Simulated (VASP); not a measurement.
Level of theory: LDA (Ceperley-Alder, Perdew-Zunger), VASP's LDA PAW potentials (set 64) (plane waves; VASP).

VASP input:

File KPOINTS:
```
k-points along high-symmetry lines
8
Line-mode
Reciprocal
  0.000000   0.000000   0.000000 ! GAMMA
  0.500000   0.500000   0.000000 ! Y

  0.500000   0.500000   0.000000 ! Y
  0.500000   0.500000   0.000000 ! C_0

  0.500000  -0.500000   0.000000 ! SIGMA_0
  0.000000   0.000000   0.000000 ! GAMMA

  0.000000   0.000000   0.000000 ! GAMMA
  0.000000   0.000000   0.500000 ! Z

  0.000000   0.000000   0.500000 ! Z
  0.500000  -0.500000   0.500000 ! A_0

  0.500000   0.500000   0.500000 ! E_0
  0.500000   0.500000   0.500000 ! T

  0.500000   0.500000   0.500000 ! T
  0.500000   0.500000   0.000000 ! Y

  0.000000   0.000000   0.000000 ! GAMMA
  0.500000   0.000000   0.000000 ! S

  0.500000   0.000000   0.000000 ! S
  0.500000   0.000000   0.500000 ! R

  0.500000   0.000000   0.500000 ! R
  0.000000   0.000000   0.500000 ! Z

  0.000000   0.000000   0.500000 ! Z
  0.500000   0.500000   0.500000 ! T
```

File POSCAR:
```
MnO2
1
    4.3332873405    -0.0000000000     0.0000000000
   -0.0000000000     4.3332873405     0.0000000000
    0.0000000000     0.0000000000     2.7835180359
Mn O
2 4
Direct
  0.0000000000   0.0000000000   0.0000000000
  0.5000000000   0.5000000000   0.5000000000
  0.3017823633   0.3017823633   0.0000000000
  0.8017823633   0.1982176367   0.5000000000
  0.1982176367   0.8017823633   0.5000000000
  0.6982176367   0.6982176367   0.0000000000
```

**INCAR**
```
SYSTEM = MnO2
PREC = Accurate
ENCUT = 520
EDIFF = 1E-7
NELM = 100
ALGO = Normal
LREAL = .FALSE.
LASPH = .TRUE.
ISMEAR = 0
SIGMA = 0.05
LMAXMIX = 4
ISPIN = 2
MAGMOM = 2.1 -2.1 -0.0 0.0 0.0 -0.0
LORBIT = 11
LWAVE = .FALSE.
LCHARG = .FALSE.
ICHARG = 11
```

POTCAR, in this order: Mn_pv O (LDA.64 set). Program: vasp_std. Read from the step before: CHGCAR.

Output

File OUTCAR:
```
 ion  position               nearest neighbor table
   1  0.000  0.000  0.000-   4 1.85   5 1.85   4 1.85   5 1.85   3 1.85   6 1.85
   2  0.500  0.500  0.500-   3 1.85   6 1.85   3 1.85   6 1.85   5 1.85   4 1.85
   3  0.302  0.302  0.000-   2 1.85   2 1.85   1 1.85
   4  0.802  0.198  0.500-   1 1.85   1 1.85   2 1.85
   5  0.198  0.802  0.500-   1 1.85   1 1.85   2 1.85
   6  0.698  0.698  0.000-   2 1.85   2 1.85   1 1.85
  LATTYP: Found a simple tetragonal cell.
 ALAT       =     4.3332873405
 C/A-ratio  =     0.6423571338
 Subroutine PRICEL returns:
 Original cell was already a primitive cell.
 Subroutine GETGRP returns: Found 16 space group operations
The static configuration has the point symmetry D_2h.
 The point group associated with its full space group is D_4h.
The dynamic configuration has the point symmetry D_2h.
The overall configuration has the point symmetry D_2h.
 Subroutine INISYM returns: Found 16 space group operations
   k-points           NKPTS =     88   k-points in BZ     NKDIM =     88   number of bands    NBANDS=     30
   number of dos      NEDOS =    301   number of ions     NIONS =      6
   total plane-waves  NPLWV =  24576
   dimension x,y,z NGX =    32 NGY =   32 NGZ =   24
   dimension x,y,z NGXF=    64 NGYF=   64 NGZF=   48
   ions per type =               2   4
   PREC   = accura    normal or accurate (medium, high low for compatibility)
...
```

File OSZICAR:
```
       N       E                     dE             d eps       ncg     rms          rms(c)
DAV:   1     0.583428515087E+03    0.58343E+03   -0.29460E+04 10664   0.209E+03
DAV:   2     0.320009234642E+01   -0.58023E+03   -0.55425E+03 11604   0.573E+02
DAV:   3    -0.507792747443E+02   -0.53979E+02   -0.51009E+02 13008   0.171E+02
DAV:   4    -0.528493826297E+02   -0.20701E+01   -0.17719E+01 12000   0.306E+01
DAV:   5    -0.528982066813E+02   -0.48824E-01   -0.48765E-01 11730   0.453E+00
DAV:   6    -0.528992541707E+02   -0.10475E-02   -0.10474E-02 11338   0.690E-01
DAV:   7    -0.528992900289E+02   -0.35858E-04   -0.35857E-04 12952   0.126E-01
DAV:   8    -0.528992910956E+02   -0.10667E-05   -0.10673E-05 11522   0.217E-02
DAV:   9    -0.528992911405E+02   -0.44823E-07   -0.45259E-07  9562   0.436E-03
   1 F= -.52899291E+02 E0= -.52897183E+02  d E =-.421594E-02  mag=     0.0000
```

**OUTCAR**
```



 magnetization (x)

# of ion       s       p       d       tot
------------------------------------------
    1        0.014   0.014   2.036   2.064
    2       -0.014  -0.014  -2.036  -2.064
    3       -0.001   0.018   0.000   0.017
    4        0.001  -0.018   0.000  -0.017
    5        0.001  -0.018   0.000  -0.017
    6       -0.001   0.018   0.000   0.017
--------------------------------------------------
tot          0.000   0.000   0.000   0.000
```
(Selected blocks of OUTCAR.)

### OUTCAR
```
 val. band max:        5.8647202562   @ k =   0.2143  -0.2143   0.5000

 cond. band min:       5.9180968731   @ k =   0.0000   0.0000   0.0000



 spin component 1

 k-point     1 :       0.0000    0.0000    0.0000
  band No.  band energies     occupation
      1     -43.8937      1.00000
      2     -43.8211      1.00000
      3     -43.8133      1.00000
      4     -41.6625      1.00000
      5     -41.6558      1.00000
      6     -41.6073      1.00000
      7     -14.3239      1.00000
      8     -12.1917      1.00000
      9     -11.8311      1.00000
     10     -11.7417      1.00000
     11      -2.4054      1.00000
     12      -1.5522      1.00000
     13      -1.1268      1.00000
     14      -0.0825      1.00000
     15       0.3929      1.00000
     16       1.4737      1.00000
     17       1.5260      1.00000
     18       2.2740      1.00000
     19       3.8782      1.00000
     20       4.0751      1.00000
     21       4.1674      1.00000
     22       4.4736      1.00000
     23       4.5636      1.00000
     24       4.5903      1.00000
     25       5.3853      1.00000
     26       5.4025      1.00000
     27       5.9181      0.12877
     28       7.1606      0.00000
     29       7.7380      0.00000
     30       9.2713      0.00000

 k-point     2 :       0.0714    0.0714    0.0000
  band No.  band energies     occupation
      1     -43.8937      1.00000
      2     -43.8210      1.00000
      3     -43.8133      1.00000
      4     -41.6625      1.00000
      5     -41.6558      1.00000
      6     -41.6073      1.00000
      7     -14.2798      1.00000
      8     -12.2321      1.00000
      9     -11.8445      1.00000
     10     -11.7624      1.00000
     11      -2.3347      1.00000
     12      -1.4896      1.00000
     13      -1.0509      1.00000
     14      -0.0859      1.00000
     15       0.4192      1.00000
     16       1.3217      1.00000
     17       1.5451      1.00000
...
```

The density is held fixed in this step, so its total energy and stress have no physical meaning.

The band edges printed above don't mark a gap: the cell's 50 electrons would fill 25 bands per spin in an insulator, yet band 26 is full at Γ (5.4025 eV) and mostly empty at (0.5, 0.5, 0) (5.9202 eV, occupation 0.117). It crosses the Fermi level, so in this LDA run the compound is a metal. The partial filling of band 27 at Γ alone wouldn't show this, since smearing can cause it.

The k-path's labels are those of a base-centred orthorhombic cell. In this primitive tetragonal cell the points called Y, T and S are M, A and X, and the segments Y–C_0 and E_0–T have no length.

The compound is MnO2 in the rutile structure, run with collinear antiferromagnetic order. It was relaxed first, which changed the volume by -6 %.
